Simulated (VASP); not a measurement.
Here is the system:

```
CELL_PARAMETERS angstrom
      0.00000     1.75634     1.75634
      1.75634     0.00000     1.75634
      1.75634     1.75634     0.00000
ATOMIC_POSITIONS crystal
  Ni 0.00000 0.00000 0.00000
```
Starting moments (μB, in the order of the record's atoms Ni): 0.6.

These are PBE GGA, VASP's PBE PAW potentials (set 64) (plane waves; VASP 6.6.1) values and carry that method's errors. Numerical set-up: 480 eV cut-off, 22×22×22 Γ-centred mesh, first-order Methfessel-Paxton smearing of 0.10 eV, potentials Ni.

Each row applies one change to this cell, which was relaxed at other settings and keeps the small stress of the first row; at a fixed cut-off the stress holds a Pulay part, so it need not integrate to ΔE exactly. Stress is in GPa, positive when the cell is compressed.

```csv
change,ΔE (meV/atom),σxx,σyy,σzz,"largest shear component, with its sign (GPa)",largest force (eV/Å),moment (μB)
none,0.0,0.93,0.93,0.93,0.00,0.000,0.65
biaxial strain of +0.5 % in the xy plane,0.1,-1.23,-1.23,-0.62,0.00,0.000,0.65
biaxial strain of -0.5 % in the xy plane,1.4,3.23,3.23,2.57,0.00,0.000,0.65
biaxial strain of +1.0 % in the xy plane,1.6,-3.27,-3.27,-2.11,0.00,0.000,0.65
biaxial strain of -1.0 % in the xy plane,4.4,5.66,5.66,4.28,0.00,0.000,0.64
biaxial strain of +1.5 % in the xy plane,4.5,-5.20,-5.20,-3.54,0.00,0.000,0.65
biaxial strain of -1.5 % in the xy plane,9.1,8.22,8.22,6.09,0.00,0.000,0.64
biaxial strain of +2.0 % in the xy plane,8.7,-7.01,-7.01,-4.90,0.00,0.000,0.65
biaxial strain of -2.0 % in the xy plane,15.5,10.93,10.93,7.98,0.00,0.000,0.64
biaxial strain of +2.5 % in the xy plane,14.1,-8.72,-8.72,-6.19,0.00,0.000,0.65
biaxial strain of -2.5 % in the xy plane,23.7,13.78,13.78,9.98,0.00,0.000,0.64
biaxial strain of +3.0 % in the xy plane,20.8,-10.32,-10.32,-7.42,0.00,0.000,0.65
biaxial strain of -3.0 % in the xy plane,33.7,16.74,16.74,12.05,0.00,0.000,0.63
```

Failed runs are left out, and for metals the shear rows, which the mesh's noise covers.

The compound is Ni in the fcc structure. The spin order is the one that the start imposed; others were not tried in this run.
